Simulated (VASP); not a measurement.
These are PBE GGA, VASP's PBE PAW potentials (set 64) (plane waves; VASP 6.6.1) values and carry that method's errors.

The input files of a VASP run:

### POSCAR
```
SrO(100) slab
1
    3.6806099520     0.0000000000     0.0000000000
    0.0000000000     3.6806099520     0.0000000000
    0.0000000000     0.0000000000    30.7468092732
Sr O
6 6
Direct
  0.0000000000   0.5000000000   0.2887030483
  0.5000000000   1.0000000000   0.3723044537
  0.0000000000   0.5000000000   0.4574760804
  0.5000000000   0.0000000000   0.5425239196
  1.0000000000   0.5000000000   0.6276955463
  0.5000000000   0.0000000000   0.7112969517
  0.0000000000   0.5000000000   0.3713572539
  0.5000000000   1.0000000000   0.2906264288
  1.0000000000   0.5000000000   0.5420443634
  0.5000000000   0.0000000000   0.4579556366
  0.0000000000   0.5000000000   0.7093735712
  0.5000000000   0.0000000000   0.6286427461
```

### KPOINTS
```
Automatic mesh
0
Gamma
6 6 1
0 0 0
```

**INCAR**
```
LORBIT = 11   # lm-projected
LWAVE = .False.
SYSTEM = SrO(100) slab
SIGMA = 0.05   # width (eV)
GGA = PE
ALGO = Normal   # blocked Davidson
NELM = 100   # most electronic steps
LVHAR = .True.
PREC = Normal
DIPOL = 0.5 0.5 0.5
EDIFF = 1E-6   # SCF stop (eV)
ENCUT = 450   # plane-wave cut-off (eV)
NELMIN = 4
ISMEAR = 0
LMAXMIX = 4   # l cut-off of mixed one-centre charges
LREAL = .False.
LCHARG = .False.
IDIPOL = 3
LDIPOL = .True.
LASPH = .True.   # aspherical one-centre terms
```

POTCAR, in this order: Sr_sv O (PBE.64 set). Program: vasp_std. Read from the step before: WAVECAR.

The run wrote:

**OSZICAR**
```
       N       E                     dE             d eps       ncg     rms          rms(c)
DAV:   1    -0.714977489540E+02   -0.71498E+02   -0.38329E-05  1442   0.421E-02    0.148E-02
DAV:   2    -0.714977479708E+02    0.98320E-06   -0.16863E-05  1310   0.177E-02    0.495E-03
DAV:   3    -0.714977472970E+02    0.67380E-06   -0.17155E-06   880   0.984E-03    0.229E-03
DAV:   4    -0.714977470305E+02    0.26650E-06   -0.16569E-06   927   0.851E-03
   1 F= -.71497747E+02 E0= -.71497747E+02  d E =-.944221E-18
```

### OUTCAR
```
------------------------ aborting loop because EDIFF is reached ----------------------------------------
  FORCE on cell =-STRESS in cart. coord.  units (eV):
  Direction    XX          YY          ZZ          XY          YZ          ZX
  --------------------------------------------------------------------------------------
  Total       -3.7193967     -3.7193967     -1.5820677      0.0000000      0.0000000      0.0000000
  in kB      -14.3068308    -14.3068308     -6.0854962      0.0000000      0.0000000      0.0000000
  external PRESSURE =     -11.5663859 kB  Pullay stress =       0.0000000 kB
  volume of cell :      416.52
      direct lattice vectors                 reciprocal lattice vectors
     3.680609952  0.000000000  0.000000000     0.271694098  0.000000000  0.000000000
     0.000000000  3.680609952  0.000000000     0.000000000  0.271694098  0.000000000
     0.000000000  0.000000000 30.746809273     0.000000000  0.000000000  0.032523700
 POSITION                                       TOTAL-FORCE (eV/Angst)
 -----------------------------------------------------------------------------------
      0.00000      1.84030      8.87670         0.000000      0.000000      0.020672
      1.84030      0.00000     11.44717        -0.000000      0.000000      0.006934
      0.00000      1.84030     14.06593         0.000000      0.000000      0.006274
      1.84030      0.00000     16.68088         0.000000      0.000000     -0.006274
      0.00000      1.84030     19.29964         0.000000      0.000000     -0.006934
      1.84030      0.00000     21.87011        -0.000000      0.000000     -0.020672
      0.00000      1.84030     11.41805         0.000000      0.000000      0.023157
      1.84030      0.00000      8.93584         0.000000      0.000000      0.008872
      0.00000      1.84030     16.66613         0.000000      0.000000      0.010165
      1.84030      0.00000     14.08067         0.000000      0.000000     -0.010165
      0.00000      1.84030     21.81097         0.000000      0.000000     -0.008872
      1.84030      0.00000     19.32876        -0.000000     -0.000000     -0.023157
 -----------------------------------------------------------------------------------
    total drift:                                0.000000      0.000000      0.000000
  FREE ENERGIE OF THE ION-ELECTRON SYSTEM (eV)
  ---------------------------------------------------
  free  energy   TOTEN  =       -71.4977470305 eV

  energy  without entropy=      -71.4977470305  energy(sigma->0) =      -71.49774703

 total charge

# of ion       s       p       d       tot
------------------------------------------
    1        2.012   5.784   0.232   8.028
    2        2.015   5.806   0.249   8.070
    3        2.014   5.802   0.239   8.055
    4        2.014   5.802   0.239   8.055
    5        2.015   5.806   0.249   8.070
    6        2.012   5.784   0.232   8.028
    7        1.561   3.412   0.000   4.973
    8        1.563   3.389   0.000   4.951
    9        1.561   3.410   0.000   4.971
   10        1.561   3.410   0.000   4.971
   11        1.563   3.389   0.000   4.951
   12        1.561   3.412   0.000   4.973
--------------------------------------------------
tot         21.453  55.204   1.441  78.098
```
(Selected blocks of OUTCAR.)

At this cut-off the stress carries a Pulay error, which pulls relaxed volumes low.

The cell is a thin slab with vacuum, built from SrO (rock salt): (100) face.
